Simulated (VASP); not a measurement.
Level of theory: PBE GGA, VASP's PBE PAW potentials (set 64) (plane waves; VASP 6.6.1).

A VASP calculation is set up with these files.

**POSCAR**
```
AlFe
1
    2.9075420000     0.0000000000     0.0000000000
    0.0000000000     2.9075420000     0.0000000000
    0.0000000000     0.0000000000     2.9075420000
Al Fe
1 1
Direct
  0.0000000000   0.0000000000   0.0000000000
  0.5000000000   0.5000000000   0.5000000000
```

**KPOINTS**
```
kpoints
0
gamma
  11 11 11
0 0 0
```

**INCAR**
```
! general
SYSTEM   =  AlFe
PREC     =  Accurate
ENCUT    =  300   ! plane-wave cut-off (eV)
LREAL    =  .FALSE.
LASPH    =  .TRUE.   ! aspherical one-centre terms

! electronic loop
EDIFF    =  1E-6   ! SCF stop (eV)
NELM     =  100   ! most electronic steps
ALGO     =  Normal
LMAXMIX  =  4

! smearing
ISMEAR   =  0   ! Gaussian
SIGMA    =  0.1   ! width (eV)

! functional
GGA      =  PE   ! PBE

! spin
ISPIN    =  2   ! spin-polarised

! ions
ISIF     =  2

! output
LWAVE    =  .FALSE.
LCHARG   =  .FALSE.
LORBIT   =  11
```

POTCAR, in this order: Al Fe (PBE.64 set). Program: vasp_std. The INCAR's line for the spin-polarised start is left out here.

Output of the run:

OSZICAR:
```
       N       E                     dE             d eps       ncg     rms          rms(c)
DAV:   1     0.206921176051E+02    0.20692E+02   -0.32016E+03  2571   0.611E+02
DAV:   2    -0.130354832559E+02   -0.33728E+02   -0.30828E+02  2506   0.135E+02
DAV:   3    -0.137666598935E+02   -0.73118E+00   -0.72248E+00  2982   0.246E+01
DAV:   4    -0.137759102733E+02   -0.92504E-02   -0.92475E-02  2838   0.261E+00
DAV:   5    -0.137761418973E+02   -0.23162E-03   -0.23162E-03  2930   0.431E-01    0.141E+01
DAV:   6    -0.150896913203E+02   -0.13135E+01   -0.41558E+01  2896   0.910E+01    0.162E+01
DAV:   7    -0.125941486934E+02    0.24955E+01   -0.22374E+01  2926   0.580E+01    0.429E+00
DAV:   8    -0.126351518753E+02   -0.41003E-01   -0.29507E-01  2830   0.506E+00    0.214E+00
DAV:   9    -0.126394406236E+02   -0.42887E-02   -0.62017E-02  3022   0.226E+00    0.135E+00
DAV:  10    -0.126386051237E+02    0.83550E-03   -0.21952E-02  3170   0.141E+00    0.380E-01
DAV:  11    -0.126390661353E+02   -0.46101E-03   -0.18608E-03  3089   0.506E-01    0.173E-01
DAV:  12    -0.126390223624E+02    0.43773E-04   -0.30944E-04  3007   0.221E-01    0.547E-02
DAV:  13    -0.126390208386E+02    0.15238E-05   -0.17583E-05  2944   0.477E-02    0.249E-02
DAV:  14    -0.126390216418E+02   -0.80316E-06   -0.85261E-06  2725   0.316E-02
   1 F= -.12639022E+02 E0= -.12633470E+02  d E =-.111036E-01  mag=     0.7097
```

**OUTCAR**
```
------------------------ aborting loop because EDIFF is reached ----------------------------------------
  FORCE on cell =-STRESS in cart. coord.  units (eV):
  Direction    XX          YY          ZZ          XY          YZ          ZX
  --------------------------------------------------------------------------------------
  Total       -0.8797932     -0.8797932     -0.8797932      0.0000000      0.0000000     -0.0000000
  in kB      -57.3473290    -57.3473290    -57.3473290      0.0000000      0.0000000     -0.0000000
  external PRESSURE =     -57.3473290 kB  Pullay stress =       0.0000000 kB
  volume of cell :       24.58
      direct lattice vectors                 reciprocal lattice vectors
     2.907542000  0.000000000  0.000000000     0.343933123  0.000000000  0.000000000
     0.000000000  2.907542000  0.000000000     0.000000000  0.343933123  0.000000000
     0.000000000  0.000000000  2.907542000     0.000000000  0.000000000  0.343933123
 POSITION                                       TOTAL-FORCE (eV/Angst)
 -----------------------------------------------------------------------------------
      0.00000      0.00000      0.00000         0.000000      0.000000      0.000000
      1.45377      1.45377      1.45377         0.000000      0.000000      0.000000
 -----------------------------------------------------------------------------------
    total drift:                                0.000000      0.000000      0.000000
  FREE ENERGIE OF THE ION-ELECTRON SYSTEM (eV)
  ---------------------------------------------------
  free  energy   TOTEN  =       -12.6390216418 eV

  energy  without entropy=      -12.6279180772  energy(sigma->0) =      -12.63346986

 total charge

# of ion       s       p       d       tot
------------------------------------------
    1        0.396   0.427   0.000   0.823
    2        0.418   0.477   6.443   7.337
--------------------------------------------------
tot          0.814   0.904   6.443   8.160

 magnetization (x)

# of ion       s       p       d       tot
------------------------------------------
    1       -0.008  -0.017   0.000  -0.025
    2        0.000   0.008   0.745   0.753
--------------------------------------------------
tot         -0.008  -0.009   0.745   0.728
```
(Selected blocks of OUTCAR.)

At this cut-off the stress carries a Pulay error, which pulls relaxed volumes low. The run has a spin-polarised start.

The structure comes from a computed database's AlFe entry; how it stands against other phases isn't given here. The cell was scaled from that entry's and not relaxed, so the pressure is not that of the equilibrium crystal.
